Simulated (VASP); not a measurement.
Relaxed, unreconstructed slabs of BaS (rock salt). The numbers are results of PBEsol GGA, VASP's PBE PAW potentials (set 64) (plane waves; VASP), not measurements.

Slab and bulk use different k-meshes, so the surface energy is good to a few per cent at best.

### Question
Order the faces (100) [8 atoms], (110) [8 atoms] by surface energy, lowest first.

### Answer
(100) [8 atoms] (0.35 J/m²), (110) [8 atoms] (0.69 J/m²)

Runs of the series that failed, ran out of time, didn't relax or are held back are left out, and each face is given by its thickest slab.

The cell is a thin slab with vacuum, built from BaS (rock salt).
